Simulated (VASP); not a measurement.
A run of VASP 6.6.1 is set up as follows.

File INCAR:

```
PREC     = Accurate       # precision mode
ENCUT    = 520            # plane-wave cutoff, eV
EDIFF    = 1E-6           # SCF threshold, eV
ISMEAR   = 0              # smearing method
SIGMA    = 0.1            # smearing width, eV
LREAL    = F              # projectors in reciprocal space
LASPH    = T              # aspherical terms in the spheres
NELM     = 100            # most SCF steps
ALGO     = Fast           # electronic algorithm
ISIF     = 2              # what is computed and relaxed
LWAVE    = F              # write WAVECAR
LCHARG   = T              # write CHGCAR
GGA      = PE             # functional
LELF     = T              # ELF
LVHAR    = T            
NBANDS   = 38             # bands
```

File KPOINTS:

```
Automatic mesh
0
Gamma
  3 3 2
```

POSCAR

```
K4ZnP2
1.0
    5.7259660000      0.0049810000     -0.0147150000
   -2.8586700000      4.9514320000      0.0218920000
   -0.0254790000     -3.2768320000      8.7804910000
Zn P K
1 2 4
Direct
    0.0130642447      0.0303247030      0.9768476925
    0.0994149468      0.1560681075      0.2641150988
    0.8887627222      0.8336146763      0.7333043962
    0.4707646354      0.8215124550      0.1845553684
    0.6114128057      0.1935050774      0.8358953647
    0.1570431514      0.3403838645      0.6517761030
    0.7882518449      0.5860355916      0.3683385855
```

Potentials or basis: VASP PAW PBE potentials, release 64 (Zn, P, K_sv).

Run with:

```sh
$ cat potpaw_PBE.64/Zn/POTCAR potpaw_PBE.64/P/POTCAR potpaw_PBE.64/K_sv/POTCAR > POTCAR
$ mpirun -np 1 vasp_std > vasp.out
```

Problem. Estimate the largest force.

Solution. 2.355 eV/Å.

Problem. What does it give for the band gap on the k mesh?

Solution. 0.70 eV, indirect (least direct gap 0.77 eV).

Problem. What does it give for the pressure?

Solution. 0.3 GPa.

Stress tensor (GPa, compression positive):
```
 0.84 -0.04  0.16
-0.04  1.27  0.08
 0.16  0.08 -1.18
```

Caveat: the k mesh is coarse (spacing up to 0.45 Å⁻¹), so the values aren't converged; an odd mesh through Γ misses points on the zone boundary, where band edges often lie; forces of over 1 eV/Å show positions far from the minimum, so gaps and moduli don't describe the material at rest.

Run time: the PBE single point behind this (7 atoms in its input) took 4.5 min on one MPI rank of Intel Xeon Platinum 8488C (Sapphire Rapids). The host was shared with other jobs.
